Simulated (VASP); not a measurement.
Method: LDA (Ceperley-Alder, Perdew-Zunger), VASP's LDA PAW potentials (set 64) (plane waves; VASP).

The input files of a VASP run:

KPOINTS:
```
Automatic mesh
0
Gamma
8 8 8
0 0 0
```

File POSCAR:
```
CdTe
1.0
  0.0000000000   3.0525854603   3.0525854603
  3.0525854603   0.0000000000   3.0525854603
  3.0525854603   3.0525854603   0.0000000000
Cd Te
1 1
Direct
  0.0000000000   0.0000000000   0.0000000000
  0.2500000000   0.2500000000   0.2500000000
```

### INCAR
```
SYSTEM = CdTe
PREC = Accurate
ENCUT = 500
EDIFF = 1E-6
NELM = 100
ALGO = Normal
LREAL = .FALSE.
LASPH = .TRUE.
ISMEAR = 0
SIGMA = 0.05
LMAXMIX = 4
LWAVE = .FALSE.
LCHARG = .FALSE.
IBRION = 2
ISIF = 3
NSW = 40
EDIFFG = -0.02
PSTRESS = 100
```

POTCAR, in this order: Cd Te (LDA.64 set). Program: vasp_std.

Unless said otherwise, spin-orbit coupling is left out, though it shifts the bands of the heavy elements here.

**Question.** What does the run give for the energy per atom (σ→0), pressure, band gap (on the k-mesh)?

**Answer.** 
```
Item                              Result
------------------------  --------------
energy per atom (σ→0)     -2.900 eV/atom
band gap (on the k-mesh)         1.12 eV
pressure                       10.02 GPa
```

OSZICAR:
```
...
DAV:   6    -0.582774389929E+01    0.23109E+00   -0.48419E-01   844   0.111E+01    0.653E+00
DAV:   7    -0.580156281629E+01    0.26181E-01   -0.14105E-01   889   0.304E+00    0.200E+00
DAV:   8    -0.579966574342E+01    0.18971E-02   -0.14956E-02   769   0.186E+00    0.621E-01
DAV:   9    -0.579939561382E+01    0.27013E-03   -0.10991E-03   854   0.412E-01    0.196E-01
DAV:  10    -0.579937882578E+01    0.16788E-04   -0.11836E-04   842   0.104E-01    0.701E-02
DAV:  11    -0.579937959794E+01   -0.77216E-06   -0.30247E-05   934   0.723E-02    0.197E-02
DAV:  12    -0.579937896697E+01    0.63097E-06   -0.21046E-06   611   0.221E-02
   1 F= -.22486060E+01 E0= -.22486060E+01  d E =-.224861E+01
```

The compound is CdTe in the zinc blende structure. It was relaxed first under an external pressure of 10 GPa. At this pressure real CdTe has left zinc blende for denser phases, so the run describes a phase that is held by its starting structure and symmetry. F and E0 in the last line of OSZICAR include the pressure-volume term; the energy per atom in the table doesn't.
